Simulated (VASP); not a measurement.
# Zn3Cd2Se5 (P1) in VASP: single point with PBE

Aim: the single point of Zn3Cd2Se5 with PBE.

All numbers are computed with VASP 6.6.1; they aren't measurements. Logs are shortened: lines on timing, memory, paths and dates and some standing lists are left out, and cuts for length are marked.

## 1. The cell of the first run

The typed cell holds 10 atoms: a = 4.184 Å, b = 4.184 Å, c = 15.111 Å, α = 97.96°, β = 98.00°, γ = 90.00°.

## 2. Single point, PBE

INCAR reads:

```
PREC     = Accurate       # precision mode
ENCUT    = 520            # plane-wave cutoff, eV
EDIFF    = 1E-7           # SCF threshold, eV
ISMEAR   = 0              # smearing method
SIGMA    = 0.1            # smearing width, eV
LREAL    = False          # projectors in reciprocal space
LASPH    = True           # aspherical terms in the spheres
NELM     = 100            # most SCF steps
ALGO     = Normal         # electronic algorithm
ISIF     = 2              # what is computed and relaxed
LWAVE    = False          # write WAVECAR
LCHARG   = False          # write CHGCAR
GGA      = PE             # functional
NBANDS   = 56             # bands
```

KPOINTS reads:

```
regular mesh
0
Gamma
  4 4 4
```

POSCAR reads:

```
Zn3Cd2Se5
1.0
   -0.0001011052     -4.1840742706     -0.0009441126
    4.1842344930      0.0001109583     -0.0000888884
   -2.0912148683      2.0986616701     14.8178368043
Zn Cd Se
3 2 5
Direct
    0.9072498085      0.9072203756      0.8141193206
    0.4998512890      0.4999536593      0.9999718052
    0.0927195610      0.0930183942      0.1858888056
    0.6945717043      0.6943218953      0.3893420141
    0.3050831937      0.3054074609      0.6106688982
    0.4537951299      0.9535513326      0.9070115226
    0.0465559783      0.5465611604      0.0929303002
    0.6390799904      0.1388850846      0.2781438246
    0.2501104390      0.7500555348      0.5000374569
    0.8609829061      0.3610251023      0.7218860520
```

Potentials or basis: VASP PAW PBE potentials, release 64 (Zn, Cd, Se).

Started as:

```
$ cat potpaw_PBE.64/Zn/POTCAR potpaw_PBE.64/Cd/POTCAR potpaw_PBE.64/Se/POTCAR > POTCAR
$ mpirun -np 1 vasp_std > vasp.out
```

OUTCAR:

```text
PREC = Accurate
   ENCUT = 520
   EDIFF = 1E-7
   ISMEAR = 0
   LREAL = False
   LASPH = True
   NELM = 100
   ISIF = 2
   GGA = PE

 ion  position               nearest neighbor table
   1  0.907  0.907  0.814-  10 2.50  10 2.50   6 2.50   6 2.50
   2  0.500  0.500  1.000-   6 2.50   7 2.50   7 2.50   6 2.51
   3  0.093  0.093  0.186-   8 2.50   8 2.50   7 2.50   7 2.50
   4  0.695  0.694  0.389-   9 2.66   9 2.66   8 2.66   8 2.66
   5  0.305  0.305  0.611-   9 2.66   9 2.66  10 2.66  10 2.66
   6  0.454  0.954  0.907-   1 2.50   2 2.50   1 2.50   2 2.51
   7  0.047  0.547  0.093-   2 2.50   2 2.50   3 2.50   3 2.50
   8  0.639  0.139  0.278-   3 2.50   3 2.50   4 2.66   4 2.66
   9  0.250  0.750  0.500-   5 2.66   5 2.66   4 2.66   4 2.66
  10  0.861  0.361  0.722-   1 2.50   1 2.50   5 2.66   5 2.66

  LATTYP: Found a base centered monoclinic cell.
 ALAT       =    32.1755674886
 B/A-ratio  =     0.1300438445
 C/A-ratio  =     0.9568759089
 COS(beta)  =    -0.9921356469

  Lattice vectors:

 A1 = (   2.0914170787,   6.2694868711, -14.8159485791)
 A2 = (  -2.0928174143,   6.2693759128, -14.8158596907)
 A3 = (   0.0015014408,  -8.3547885133,  29.6327523824)

Analysis of symmetry for initial positions (statically):
=====================================================================
 Subroutine PRICEL returns:
 Original cell was already a primitive cell.

 Routine SETGRP: Setting up the symmetry group for a
 base centered monoclinic supercell.

 Subroutine GETGRP returns: Found  1 space group operations
 (whereof  1 operations were pure point group operations)
 out of a pool of  4 trial point group operations.

The static configuration has the point symmetry C_1 .

Analysis of symmetry for dynamics (positions and initial velocities):
=====================================================================
 Subroutine PRICEL returns:
 Original cell was already a primitive cell.

 Routine SETGRP: Setting up the symmetry group for a
 base centered monoclinic supercell.

 Subroutine GETGRP returns: Found  1 space group operations
 (whereof  1 operations were pure point group operations)
 out of a pool of  4 trial point group operations.

The dynamic configuration has the point symmetry C_1 .

 Subroutine INISYM returns: Found  1 space group operations
 (whereof  1 operations are pure point group operations),
[... 118 lines left out ...]
   ISIF   =      2    stress and relaxation
   ISYM   =      2    0-nonsym 1-usesym 2-fastsym
   POTIM  = 0.5000    time-step for ionic-motion
   TEBEG  =    0.0;   TEEND  =   0.0 temperature during run
   PSTRESS=    0.0 pullay stress
   NELECT =      90.0000    total number of electrons
   NUPDOWN=      -1.0000    fix difference up-down
   EMIN   =  10.00;   EMAX   =-10.00  energy-range for DOS
   EFERMI =   0.00;   METHOD = LEGACY
   ISMEAR =     0;   SIGMA  =   0.10  broadening in eV -4-tet -1-fermi 0-gaus
   EFERMI_NEDOS =   21; number of points for ismear=-14 and -15
   IALGO  =     38    algorithm
   IMIX   =      4    mixing-type and parameters
     AMIX     =   0.40;   BMIX     =  1.00
     AMIX_MAG =   1.60;   BMIX_MAG =  1.00
  volume/ion in A,a.u.               =      25.94       175.06
  Fermi-wavevector in a.u.,A,eV,Ry     =   1.150343  2.173833 18.004438  1.323289
  Thomas-Fermi vector in A             =   2.287007
   LORBIT       =      0    0 simple, 1 ext, 2 COOP (PROOUT), +10 PAW based schemes
   GGA     = PE    functional components
   LHFCALC =     F    Hartree Fock is set to
   AEXX    =    0.0000 exact exchange contribution
   IVDW    =     0    specifies the selected vdW correction
   LEPSILON=     F    determine dielectric tensor
   LRPA    =     F    only Hartree local field effects (RPA)
 non-spin polarized calculation
 Gauss-broadening in eV      SIGMA  =   0.10
  energy-cutoff  :      520.00
  volume of cell :      259.41
 maximum number of plane-waves:      7010
   NGX = 15   NGY = 15   NGZ = 57

 number of electron      89.9999958 magnetization

 Free energy of the ion-electron system (eV)
  ---------------------------------------------------
  ext. energy  EPLUGINS =         0.00000000
  ---------------------------------------------------
  free energy    TOTEN  =       -28.88021996 eV

  energy without entropy =      -28.88021996  energy(sigma->0) =      -28.88021996

 E-fermi :   1.4089     XC(G=0):  -8.9470

 val. band max:        1.0195732160   @ k =   0.0000   0.0000   0.0000
 cond. band min:       1.7887298757   @ k =   0.0000   0.0000   0.0000
 fundamental gap:      0.7691566597
 Fermi energy:         1.4088888089

 k-point     1 :       0.0000    0.0000    0.0000
  band No.  band energies     occupation
      1     -11.8119      2.00000
      2     -11.5340      2.00000
      3     -11.3657      2.00000
      4     -11.0920      2.00000
      5     -10.9930      2.00000
      6      -6.8277      2.00000
[... 1405 lines left out ...]
     55       7.0668      0.00000
     56       7.2924      0.00000

 [... further k-points ...]

------------------------ aborting loop because EDIFF is reached ----------------------------------------

  FORCE on cell =-STRESS in cart. coord.  units (eV):
  Direction    XX          YY          ZZ          XY          YZ          ZX
  --------------------------------------------------------------------------------------
  -------------------------------------------------------------------------------------
  Total        0.3379896      0.3385603      0.3687032     -0.0003922     -0.0286433      0.0013293
  in kB        2.0875117      2.0910361      2.2772066     -0.0024225     -0.1769084      0.0082101
  external PRESSURE =       2.1519182 kB  Pullay stress =       0.0000000 kB

 VOLUME and BASIS-vectors are now :
 -----------------------------------------------------------------------------
  energy-cutoff  :      520.00
  volume of cell :      259.41
      direct lattice vectors                 reciprocal lattice vectors
    -0.000101105 -4.184074271 -0.000944113     0.000007057 -0.239009132  0.033852044
     4.184234493  0.000110958 -0.000088888     0.238993059 -0.000013386  0.033730560
    -2.091214868  2.098661670 14.817836804     0.000001434 -0.000015228  0.067488593

 POSITION                                       TOTAL-FORCE (eV/Angst)
 -----------------------------------------------------------------------------------
      2.09343     -2.08734     12.06255        -0.001053      0.000098     -0.005904
      0.00072      0.00724     14.81690         0.001043     -0.001849     -0.000070
      0.00047      0.00218      2.75437        -0.000116     -0.001407      0.002833
      2.09094     -2.08897      5.76849         0.001908      0.000270      0.004775
      0.00083      0.00513      9.04848        -0.000358     -0.001086     -0.000902
      2.09308      0.00490     13.43944        -0.000857      0.001402      0.011330
      2.09260      0.00030      1.37693        -0.001136      0.001685     -0.006610
     -0.00060     -2.09021      4.12087        -0.000985      0.000313     -0.013483
      2.09270      0.00301      7.40917         0.000340     -0.000380     -0.003468
      0.00091     -2.08738     10.69594         0.001213      0.000954      0.011500
 -----------------------------------------------------------------------------------
    total drift:                               -0.000077      0.000024     -0.000009

  FREE ENERGIE OF THE ION-ELECTRON SYSTEM (eV)
  ---------------------------------------------------
  free  energy   TOTEN  =       -28.8802199576 eV

  energy  without entropy=      -28.8802199567  energy(sigma->0) =      -28.88021996
```

OSZICAR:

```text
N       E                     dE             d eps       ncg     rms          rms(c)
DAV:   1     0.753115330687E+03    0.75312E+03   -0.40179E+04  4032   0.166E+03
DAV:   2     0.623468928771E+02   -0.69077E+03   -0.66349E+03  4048   0.415E+02
DAV:   3    -0.269078409470E+02   -0.89255E+02   -0.87781E+02  4528   0.143E+02
DAV:   4    -0.305274022685E+02   -0.36196E+01   -0.36031E+01  4712   0.277E+01
DAV:   5    -0.305667101696E+02   -0.39308E-01   -0.39293E-01  4640   0.287E+00    0.111E+01
DAV:   6    -0.289153923315E+02    0.16513E+01   -0.35483E+00  5520   0.261E+01    0.859E+00
DAV:   7    -0.288994650888E+02    0.15927E-01   -0.26001E+00  4640   0.644E+00    0.319E+00
DAV:   8    -0.288793586783E+02    0.20106E-01   -0.18172E-01  4616   0.309E+00    0.640E-01
DAV:   9    -0.288790948062E+02    0.26387E-03   -0.21461E-02  4800   0.113E+00    0.225E-01
DAV:  10    -0.288797916541E+02   -0.69685E-03   -0.21755E-03  4600   0.379E-01    0.102E-01
DAV:  11    -0.288801007123E+02   -0.30906E-03   -0.29585E-04  4584   0.273E-01    0.466E-02
DAV:  12    -0.288802069262E+02   -0.10621E-03   -0.16104E-04  4584   0.960E-02    0.866E-03
DAV:  13    -0.288802149055E+02   -0.79793E-05   -0.10232E-05  4984   0.284E-02    0.466E-03
DAV:  14    -0.288802193947E+02   -0.44891E-05   -0.97849E-06  4552   0.177E-02    0.323E-03
DAV:  15    -0.288802198852E+02   -0.49060E-06   -0.12065E-06  4504   0.176E-02    0.106E-03
DAV:  16    -0.288802199576E+02   -0.72352E-07   -0.19306E-07  3896   0.427E-03
   1 F= -.28880220E+02 E0= -.28880220E+02  d E =-.936077E-09
```

stdout:

```text
POSCAR found type information on POSCAR ZnCdSe
 POSCAR found :  3 types and      10 ions
 scaLAPACK will be used
 -----------------------------------------------------------------------------
|                                                                             |
|           W    W    AA    RRRRR   N    N  II  N    N   GGGG   !!!           |
|           W    W   A  A   R    R  NN   N  II  NN   N  G    G  !!!           |
[... 18 lines left out ...]
 -----------------------------------------------------------------------------

 LDA part: xc-table for (Slater+PW92), standard interpolation
 POSCAR, INCAR and KPOINTS ok, starting setup
 FFT: planning ... GRIDC
 FFT: planning ... GRID_SOFT
 FFT: planning ... GRID
 WAVECAR not read
 entering main loop
```

Run time: 17 min. Hardware: 1 thread of Intel Xeon 8259CL, shared host; peak memory 0.61 GiB.

What came out:

- Free energy: -28.8802 eV
- Pressure: 0.2 GPa
- Largest force: 0.014 eV/Å
- Band gap on the k mesh: 0.77 eV

Forces in eV/Å, atoms in the order of the input:
```
Zn  -0.001  0.000 -0.006
Zn   0.001 -0.002  0.000
Zn   0.000 -0.001  0.003
Cd   0.002  0.000  0.005
Cd   0.000 -0.001 -0.001
Se  -0.001  0.001  0.011
Se  -0.001  0.002 -0.007
Se  -0.001  0.000 -0.013
Se   0.000  0.000 -0.003
Se   0.001  0.001  0.011
```

Levels at points of the mesh, in eV from the valence-band top:
| k point | band 42 | band 43 | band 44 | band 45 | band 46 | band 47 | band 48 | band 49 |
| --- | --- | --- | --- | --- | --- | --- | --- | --- |
| (0.00, 0.00, 0.00) | -0.78 | -0.08 | 0.00 | 0.00 | 0.77 | 2.91 | 2.98 | 3.17 |
| (0.50, 0.00, 0.00) | -0.99 | -0.76 | -0.55 | -0.50 | 2.31 | 2.81 | 2.83 | 3.58 |
| (0.00, 0.50, 0.00) | -0.99 | -0.76 | -0.55 | -0.50 | 2.31 | 2.81 | 2.83 | 3.59 |
| (0.50, 0.50, 0.00) | -2.01 | -2.01 | -1.89 | -1.88 | 3.11 | 3.50 | 3.57 | 3.69 |
| (0.00, 0.00, 0.50) | -0.35 | -0.34 | -0.15 | -0.15 | 1.77 | 1.85 | 3.02 | 3.14 |
| (0.50, 0.00, 0.50) | -0.99 | -0.76 | -0.56 | -0.50 | 2.31 | 2.81 | 2.83 | 3.59 |
| (0.00, 0.50, 0.50) | -0.99 | -0.76 | -0.55 | -0.50 | 2.31 | 2.81 | 2.83 | 3.59 |
| (0.50, 0.50, 0.50) | -2.01 | -2.01 | -1.89 | -1.88 | 3.11 | 3.50 | 3.57 | 3.69 |

Caveat: semilocal functionals underestimate gaps, and a narrow one can read as zero.
